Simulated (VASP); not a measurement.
All values below come from PBEsol GGA, VASP's PBE PAW potentials (set 64) (plane waves; VASP).

A VASP calculation is set up with these files.

**KPOINTS**
```
k-points along high-symmetry lines
15
Line-mode
Reciprocal
  0.000000   0.000000   0.000000 ! GAMMA
  0.500000  -0.500000   0.500000 ! H

  0.500000  -0.500000   0.500000 ! H
  0.000000   0.000000   0.500000 ! N

  0.000000   0.000000   0.500000 ! N
  0.000000   0.000000   0.000000 ! GAMMA

  0.000000   0.000000   0.000000 ! GAMMA
  0.250000   0.250000   0.250000 ! P

  0.250000   0.250000   0.250000 ! P
  0.500000  -0.500000   0.500000 ! H

  0.250000   0.250000   0.250000 ! P
  0.000000   0.000000   0.500000 ! N
```

POSCAR:
```
Sc
1.0
 -1.8133050131   1.8133050131   1.8133050131
  1.8133050131  -1.8133050131   1.8133050131
  1.8133050131   1.8133050131  -1.8133050131
Sc
1
Direct
  0.0000000000   0.0000000000   0.0000000000
```

### INCAR
```
# general
SYSTEM =Sc
PREC   =Accurate
ENCUT  =400
LREAL  =F
LASPH  =T
ICHARG =11

# electronic loop
EDIFF  =1E-7
NELM   =100
ALGO   =Normal
LMAXMIX=4

# smearing
ISMEAR =0
SIGMA  =0.05

# functional
GGA    =PS

# output
LWAVE  =F
LCHARG =F
LORBIT =11
```

POTCAR, in this order: Sc_sv (PBE.64 set). Program: vasp_std. Read from the step before: CHGCAR.

Output of the run:

**OSZICAR**
```
       N       E                     dE             d eps       ncg     rms          rms(c)
DAV:   1     0.604454309500E+02    0.60445E+02   -0.48586E+03  1636   0.997E+02
DAV:   2    -0.537911232555E+01   -0.65825E+02   -0.65217E+02  1632   0.313E+02
DAV:   3    -0.696507458707E+01   -0.15860E+01   -0.15233E+01  2453   0.533E+01
DAV:   4    -0.699309227519E+01   -0.28018E-01   -0.27296E-01  2402   0.522E+00
DAV:   5    -0.699336471075E+01   -0.27244E-03   -0.27226E-03  2401   0.381E-01
DAV:   6    -0.699336622089E+01   -0.15101E-05   -0.15106E-05  2416   0.292E-02
DAV:   7    -0.699336622678E+01   -0.58837E-08   -0.52812E-08  2302   0.179E-03
   1 F= -.69933662E+01 E0= -.69900392E+01  d E =-.665399E-02
```

OUTCAR:
```
 val. band max:        3.6864095470   @ k =   0.1964   0.1964   0.3036

 cond. band min:       3.7224333861   @ k =   0.1786   0.1786   0.3214



 k-point     1 :       0.0000    0.0000    0.0000
  band No.  band energies     occupation
      1     -45.4083      2.00000
      2     -23.8839      2.00000
      3     -23.8839      2.00000
      4     -23.8839      2.00000
      5      -1.4260      2.00000
      6       5.3624      0.00000
      7       5.3624      0.00000
      8       5.3624      0.00000
      9       6.8591      0.00000

 k-point     2 :       0.0357   -0.0357    0.0357
  band No.  band energies     occupation
      1     -45.4064      2.00000
      2     -23.8919      2.00000
      3     -23.8876      2.00000
      4     -23.8876      2.00000
      5      -1.3551      2.00000
      6       5.3516      0.00000
      7       5.3516      0.00000
      8       5.3902      0.00000
      9       6.7904      0.00000

 k-point     3 :       0.0714   -0.0714    0.0714
  band No.  band energies     occupation
      1     -45.4010      2.00000
      2     -23.9150      2.00000
      3     -23.8984      2.00000
      4     -23.8984      2.00000
      5      -1.1455      2.00000
      6       5.3241      0.00000
      7       5.3242      0.00000
      8       5.4726      0.00000
      9       6.5850      0.00000

 k-point     4 :       0.1071   -0.1071    0.1071
  band No.  band energies     occupation
      1     -45.3922      2.00000
      2     -23.9500      2.00000
      3     -23.9159      2.00000
      4     -23.9159      2.00000
      5      -0.8061      2.00000
      6       5.2939      0.00000
      7       5.2939      0.00000
      8       5.6070      0.00000
      9       6.2660      0.00000

 k-point     5 :       0.1429   -0.1429    0.1429
  band No.  band energies     occupation
      1     -45.3810      2.00000
      2     -23.9928      2.00000
      3     -23.9394      2.00000
      4     -23.9394      2.00000
...
```

The density is held fixed in this step, so its total energy and stress have no physical meaning. The crystal is a metal: the "val. band max" and "cond. band min" are only the levels just below and above the Fermi level of this run, not the edges of a gap. That Fermi level and the occupations come from filling the k-points along the path alone, so they can differ from those of a uniform mesh.

The structure was generated: Sc was put into the bcc type (Im-3m), which need not be its known phase. It was relaxed first.
